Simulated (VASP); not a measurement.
# MgS (I-4m2) in VASP: single point with PBEsol

Aim: the single point of MgS with PBEsol.

Everything below comes from runs of VASP 6.6.1. Logs are shortened: lines on timing, memory, paths and dates and some standing lists are left out, and cuts for length are marked.

**1. The structure**

Symmetry: I-4m2, No. 119, tetragonal system. The conventional cell has a = 4.031 Å, b = 4.031 Å, c = 5.579 Å, α = 90.00°, β = 90.00°, γ = 90.00°. Mg (site symmetry -4m2) has 4 S at 2.45 Å as nearest neighbours. Around S (site symmetry -4m2) lie 4 Mg at 2.45 Å.

The cell was built by a generator and needn't be a form met in nature.

**2. Single point, PBEsol**

The input, INCAR:

```
PREC     = Accurate       # precision mode
ENCUT    = 520            # plane-wave cutoff, eV
EDIFF    = 1E-6           # SCF threshold, eV
ISMEAR   = 0              # smearing method
SIGMA    = 0.01           # smearing width, eV
LREAL    = False          # projectors in reciprocal space
LASPH    = True           # aspherical terms in the spheres
NELM     = 80             # most SCF steps
ALGO     = Normal         # electronic algorithm
ISIF     = 2              # what is computed and relaxed
LWAVE    = False          # write WAVECAR
LCHARG   = True           # write CHGCAR
GGA      = PS             # functional
LELF     = True           # ELF
LVHAR    = True         
NBANDS   = 16             # bands
```

The input, KPOINTS:

```
regular mesh
0
Gamma
  6 6 4
```

The input, POSCAR:

```
MgS
1.0
    4.0310000000      0.0000000000      0.0000000000
    0.0000000000      4.0310000000      0.0000000000
    0.0000000000      0.0000000000      5.5787588051
Mg S
2 2
Direct
    0.0000000000      0.0000000000      0.0000000000
    0.5000000000      0.5000000000      0.5000000000
    0.5000000000      0.0000000000      0.2500000000
    0.0000000000      0.5000000000      0.7500000000
```

Potentials or basis: VASP PAW PBE potentials, release 64 (Mg, S).

The run is started by

```sh
$ cat potpaw_PBE.64/Mg/POTCAR potpaw_PBE.64/S/POTCAR > POTCAR
$ mpirun -np 1 vasp_std > vasp.out
```

OUTCAR:

```text
PREC = Accurate
   ENCUT = 520
   EDIFF = 1E-6
   ISMEAR = 0
   LREAL = False
   LASPH = True
   NELM = 80
   ISIF = 2
   GGA = PS

 ion  position               nearest neighbor table
   1  0.000  0.000  0.000-   3 2.45   4 2.45   4 2.45   3 2.45
   2  0.500  0.500  0.500-   3 2.45   4 2.45   3 2.45   4 2.45
   3  0.500  0.000  0.250-   1 2.45   2 2.45   2 2.45   1 2.45
   4  0.000  0.500  0.750-   1 2.45   2 2.45   1 2.45   2 2.45

  LATTYP: Found a simple tetragonal cell.
 ALAT       =     4.0310000000
 C/A-ratio  =     1.3839639804

  Lattice vectors:

 A1 = (   4.0310000000,   0.0000000000,   0.0000000000)
 A2 = (   0.0000000000,   4.0310000000,   0.0000000000)
 A3 = (   0.0000000000,   0.0000000000,   5.5787588051)

Analysis of symmetry for initial positions (statically):
=====================================================================
 Subroutine PRICEL returns following result:

  LATTYP: Found a body centered tetragonal cell.
 ALAT       =     4.0310000000
 C/A-ratio  =     1.3839639804

  Lattice vectors:

 A1 = (  -2.0155000000,  -2.0155000000,  -2.7893794025)
 A2 = (   2.0155000000,   2.0155000000,  -2.7893794026)
 A3 = (   2.0155000000,  -2.0155000000,   2.7893794025)

   2 primitive cells build up your supercell.

 Routine SETGRP: Setting up the symmetry group for a
 simple tetragonal supercell.

 Subroutine GETGRP returns: Found  8 space group operations
 (whereof  8 operations were pure point group operations)
 out of a pool of 16 trial point group operations.

The static configuration has the point symmetry D_2d.

Analysis of symmetry for dynamics (positions and initial velocities):
=====================================================================
 Subroutine PRICEL returns following result:

  LATTYP: Found a body centered tetragonal cell.
 ALAT       =     4.0310000000
 C/A-ratio  =     1.3839639804

  Lattice vectors:

 A1 = (  -2.0155000000,  -2.0155000000,  -2.7893794025)
 A2 = (   2.0155000000,   2.0155000000,  -2.7893794026)
 A3 = (   2.0155000000,  -2.0155000000,   2.7893794025)

   2 primitive cells build up your supercell.

 Routine SETGRP: Setting up the symmetry group for a
 simple tetragonal supercell.

 Subroutine GETGRP returns: Found  8 space group operations
 (whereof  8 operations were pure point group operations)
 out of a pool of 16 trial point group operations.

The dynamic configuration has the point symmetry D_2d.

 Subroutine INISYM returns: Found  8 space group operations
 (whereof  8 operations are pure point group operations),
 and found     2 'primitive' translations

----------------------------------------------------------------------------------------

                                     Primitive cell

  volume of cell :      45.3245

  direct lattice vectors                    reciprocal lattice vectors
    -2.015500000 -2.015500000 -2.789379403    -0.000000000 -0.248077400 -0.179251342
     2.015500000  2.015500000 -2.789379403     0.248077400  0.000000000 -0.179251342
     2.015500000 -2.015500000  2.789379403     0.248077400 -0.248077400  0.000000000

  length of vectors
     3.988122108  3.988122108  3.988122108     0.306061170  0.306061170  0.350834424

  position of ions in fractional coordinates (direct lattice)
     0.000000000  0.000000000  0.000000000
     0.750000000  0.250000000  0.500000000

  ion indices of the primitive-cell ions
   primitive index   ion index
                 1           1
                 2           3

----------------------------------------------------------------------------------------

 KPOINTS: regular mesh

Automatic generation of k-mesh.
 Grid dimensions read from file:
 generate k-points for:    6    6    4

 Generating k-lattice:

  Cartesian coordinates                     Fractional coordinates (reciprocal lattice)
     0.041346233  0.000000000  0.000000000     0.166666667  0.000000000  0.000000000
     0.000000000  0.041346233  0.000000000     0.000000000  0.166666667  0.000000000
     0.000000000  0.000000000  0.044812835     0.000000000  0.000000000  0.250000000

  Length of vectors
     0.041346233  0.041346233  0.044812835

  Shift w.r.t. Gamma in fractional coordinates (k-lattice)
     0.000000000  0.000000000  0.000000000

 Subroutine IBZKPT returns following result:
 ===========================================

 Found     30 irreducible k-points:

 Following reciprocal coordinates:
            Coordinates               Weight
  0.000000  0.000000  0.000000      1.000000
  0.166667  0.000000  0.000000      4.000000
  0.333333  0.000000  0.000000      4.000000
  0.500000  0.000000  0.000000      2.000000
  0.166667  0.166667  0.000000      4.000000
  0.333333  0.166667  0.000000      8.000000
[... 16 lines left out ...]
  0.333333  0.000000  0.500000      4.000000
  0.500000  0.000000  0.500000      2.000000
 [... further k-points ...]
   k-points           NKPTS =     30   k-points in BZ     NKDIM =     30   number of bands    NBANDS=     16
   number of dos      NEDOS =    301   number of ions     NIONS =      4
   total plane-waves  NPLWV =  37800
   dimension x,y,z NGX =    30 NGY =   30 NGZ =   42
   dimension x,y,z NGXF=    60 NGYF=   60 NGZF=   84
   ions per type =               2   2
   NGX,Y,Z   is equivalent  to a cutoff of  12.37, 12.37, 12.52 a.u.
   NGXF,Y,Z  is equivalent  to a cutoff of  24.75, 24.75, 25.03 a.u.
 SYSTEM =  unknown system
   PREC   = accura    normal or accurate (medium, high low for compatibility)
   ISTART =      0    job   : 0-new  1-cont  2-samecut
   ICHARG =      2    charge: 1-file 2-atom 10-const
   ISPIN  =      1    spin polarized calculation?
   LNONCOLLINEAR =      F non collinear calculations
   LSORBIT =      F    spin-orbit coupling
   LASPH  =      T    aspherical Exc in radial PAW
   ENCUT  =  520.0 eV  38.22 Ry    6.18 a.u.   7.49  7.49 10.37*2*pi/ulx,y,z
   NELM   =     80;   NELMIN=  2; NELMDL= -5     # of ELM steps
   EDIFF  = 0.1E-05   stopping-criterion for ELM
   LREAL  =      F    real-space projection
   EDIFFG = 0.1E-04   stopping-criterion for IOM
   NSW    =      0    number of steps for IOM
   IBRION =     -1    ionic relax: 0-MD 1-quasi-New 2-CG
   NFREE  =      0    steps in history (QN), initial steepest desc. (CG)
   ISIF   =      2    stress and relaxation
   ISYM   =      2    0-nonsym 1-usesym 2-fastsym
   POTIM  = 0.5000    time-step for ionic-motion
   TEBEG  =    0.0;   TEEND  =   0.0 temperature during run
   PSTRESS=    0.0 pullay stress
   NELECT =      16.0000    total number of electrons
   NUPDOWN=      -1.0000    fix difference up-down
   EMIN   =  10.00;   EMAX   =-10.00  energy-range for DOS
   EFERMI =   0.00;   METHOD = LEGACY
   ISMEAR =     0;   SIGMA  =   0.01  broadening in eV -4-tet -1-fermi 0-gaus
   EFERMI_NEDOS =   21; number of points for ismear=-14 and -15
   IALGO  =     38    algorithm
   IMIX   =      4    mixing-type and parameters
     AMIX     =   0.40;   BMIX     =  1.00
     AMIX_MAG =   1.60;   BMIX_MAG =  1.00
  volume/ion in A,a.u.               =      22.66       152.93
  Fermi-wavevector in a.u.,A,eV,Ry     =   0.918319  1.735372 11.473936  0.843311
  Thomas-Fermi vector in A             =   2.043388
   LORBIT       =      0    0 simple, 1 ext, 2 COOP (PROOUT), +10 PAW based schemes
   GGA     = PS    functional components
   LHFCALC =     F    Hartree Fock is set to
   AEXX    =    0.0000 exact exchange contribution
   IVDW    =     0    specifies the selected vdW correction
   LEPSILON=     F    determine dielectric tensor
   LRPA    =     F    only Hartree local field effects (RPA)
 non-spin polarized calculation
 Gauss-broadening in eV      SIGMA  =   0.01
  energy-cutoff  :      520.00
  volume of cell :       90.65
 maximum number of plane-waves:      2468
 NGX is ok and might be reduce to    30
   NGX = 15   NGY = 15   NGZ = 21

 number of electron      15.9999999 magnetization

 Free energy of the ion-electron system (eV)
  ---------------------------------------------------
  ext. energy  EPLUGINS =         0.00000000
  ---------------------------------------------------
  free energy    TOTEN  =       -17.83276874 eV

  energy without entropy =      -17.83276874  energy(sigma->0) =      -17.83276874

 E-fermi :   1.1312     XC(G=0):  -8.5813

 val. band max:        1.0450817058   @ k =   0.0000   0.0000   0.0000
 cond. band min:       4.3086672046   @ k =   0.0000   0.0000   0.0000
 fundamental gap:      3.2635854988
 Fermi energy:         1.1311512052

 k-point     1 :       0.0000    0.0000    0.0000
  band No.  band energies     occupation
      1     -10.2639      2.00000
      2      -9.3213      2.00000
      3      -1.7780      2.00000
      4      -0.1093      2.00000
      5      -0.1093      2.00000
      6       0.9914      2.00000
[... 8 lines left out ...]
     15      11.6136      0.00000
     16      11.9676      0.00000

 k-point     2 :       0.1667    0.0000    0.0000
  band No.  band energies     occupation
      1     -10.1604      2.00000
      2      -9.3262      2.00000
      3      -1.6210      2.00000
      4      -0.5842      2.00000
      5      -0.0054      2.00000
      6       0.2603      2.00000
[... 8 lines left out ...]
     15      10.7585      0.00000
     16      11.3153      0.00000

 k-point     3 :       0.3333    0.0000    0.0000
  band No.  band energies     occupation
      1      -9.8939      2.00000
      2      -9.3898      2.00000
      3      -1.4154      2.00000
      4      -0.9846      2.00000
      5      -0.8235      2.00000
      6       0.2683      2.00000
[... 8 lines left out ...]
     15       9.9847      0.00000
     16      10.1497      0.00000

 k-point     4 :       0.5000    0.0000    0.0000
  band No.  band energies     occupation
      1      -9.5897      2.00000
      2      -9.5897      2.00000
      3      -1.4402      2.00000
      4      -1.4402      2.00000
      5      -0.3713      2.00000
      6      -0.3713      2.00000
[... 8 lines left out ...]
     15       9.5796      0.00000
     16       9.5796      0.00000

 k-point     5 :       0.1667    0.1667    0.0000
  band No.  band energies     occupation
      1     -10.0619      2.00000
      2      -9.3237      2.00000
      3      -1.4770      2.00000
      4      -0.6299      2.00000
      5      -0.3079      2.00000
      6      -0.0766      2.00000
[... 8 lines left out ...]
     15       9.6781      0.00000
     16      10.4197      0.00000

 k-point     6 :       0.3333    0.1667    0.0000
  band No.  band energies     occupation
      1      -9.8114      2.00000
      2      -9.3651      2.00000
      3      -1.3914      2.00000
      4      -0.9400      2.00000
      5      -0.8652      2.00000
      6      -0.0833      2.00000
[... 8 lines left out ...]
     15      10.0194      0.00000
     16      10.2958      0.00000
[... 267 lines left out ...]
 k-point    21 :       0.0000    0.0000    0.5000
  band No.  band energies     occupation
      1      -9.8278      2.00000
      2      -9.8278      2.00000
      3      -0.7394      2.00000
      4      -0.7394      2.00000
      5       0.3840      2.00000
      6       0.3840      2.00000
[... 8 lines left out ...]
     15      10.3901      0.00000
     16      10.3901      0.00000

 k-point    22 :       0.1667    0.0000    0.5000
  band No.  band energies     occupation
      1      -9.7667      2.00000
      2      -9.7667      2.00000
      3      -1.1413      2.00000
      4      -1.1413      2.00000
      5       0.4356      2.00000
      6       0.4356      2.00000
[... 8 lines left out ...]
     15       9.7567      0.00000
     16       9.7567      0.00000

 k-point    23 :       0.3333    0.0000    0.5000
  band No.  band energies     occupation
      1      -9.6373      2.00000
      2      -9.6373      2.00000
      3      -1.8571      2.00000
      4      -1.8571      2.00000
      5       0.5613      2.00000
      6       0.5613      2.00000
[... 8 lines left out ...]
     15       9.3896      0.00000
     16       9.3896      0.00000

 k-point    24 :       0.5000    0.0000    0.5000
  band No.  band energies     occupation
      1      -9.5685      2.00000
      2      -9.5685      2.00000
      3      -2.1784      2.00000
      4      -2.1784      2.00000
      5       0.6252      2.00000
      6       0.6252      2.00000
[... 8 lines left out ...]
     15       9.4397      0.00000
     16       9.4397      0.00000

 [... further k-points ...]
[... 5 lines left out ...]
  --------------------------------------------------------------------------------------
  -------------------------------------------------------------------------------------
  Total       -0.2683200     -0.2683200     -0.0493728      0.0000000      0.0000000      0.0000000
  in kB       -4.7424241     -4.7424241     -0.8726403      0.0000000      0.0000000      0.0000000
  external PRESSURE =      -3.4524962 kB  Pullay stress =       0.0000000 kB

 VOLUME and BASIS-vectors are now :
 -----------------------------------------------------------------------------
  energy-cutoff  :      520.00
  volume of cell :       90.65
      direct lattice vectors                 reciprocal lattice vectors
     4.031000000  0.000000000  0.000000000     0.248077400  0.000000000  0.000000000
     0.000000000  4.031000000  0.000000000     0.000000000  0.248077400  0.000000000
     0.000000000  0.000000000  5.578758805     0.000000000  0.000000000  0.179251342

 POSITION                                       TOTAL-FORCE (eV/Angst)
 -----------------------------------------------------------------------------------
      0.00000      0.00000      0.00000        -0.000000     -0.000000     -0.000000
      2.01550      2.01550      2.78938         0.000000      0.000000      0.000000
      2.01550      0.00000      1.39469         0.000000      0.000000     -0.000000
      0.00000      2.01550      4.18407         0.000000      0.000000      0.000000
 -----------------------------------------------------------------------------------
    total drift:                                0.000000     -0.000000     -0.000000

  FREE ENERGIE OF THE ION-ELECTRON SYSTEM (eV)
  ---------------------------------------------------
  free  energy   TOTEN  =       -17.8327687440 eV

  energy  without entropy=      -17.8327687440  energy(sigma->0) =      -17.83276874
```

Wall time 33 s (1 thread of Intel Xeon Platinum 8488C (Sapphire Rapids), shared host); peak memory 0.2 GiB.

Results:

| Property | Result |
| --- | --- |
| Free energy | -17.8328 eV |
| Pressure | -0.3 GPa |
| Band gap on the k mesh | 3.26 eV |

Stress tensor (GPa, compression positive):
```
-0.47  0.00  0.00
 0.00 -0.47  0.00
 0.00  0.00 -0.09
```

Levels at points of the mesh, in eV from the valence-band top:
```tsv
k point	band 5	band 6	band 7	band 8	band 9	band 10	band 11	band 12
(0.00, 0.00, 0.00)	-1.15	-0.05	-0.05	0.00	3.26	3.64	5.41	7.83
(0.50, 0.00, 0.00)	-1.42	-1.42	-0.44	-0.44	6.15	6.15	6.64	6.64
(0.50, 0.50, 0.00)	-1.06	-1.06	-1.05	-1.05	3.69	3.69	5.56	5.56
(0.00, 0.00, 0.50)	-0.66	-0.66	-0.66	-0.66	5.02	5.02	6.33	6.33
(0.50, 0.00, 0.50)	-0.42	-0.42	-0.31	-0.31	4.96	4.96	7.40	7.40
(0.50, 0.50, 0.50)	-1.91	-1.91	-1.40	-1.40	5.44	5.44	7.91	7.91
```

Caveat: the PAW data sets were made with another functional, which shifts forces and pressure a little.
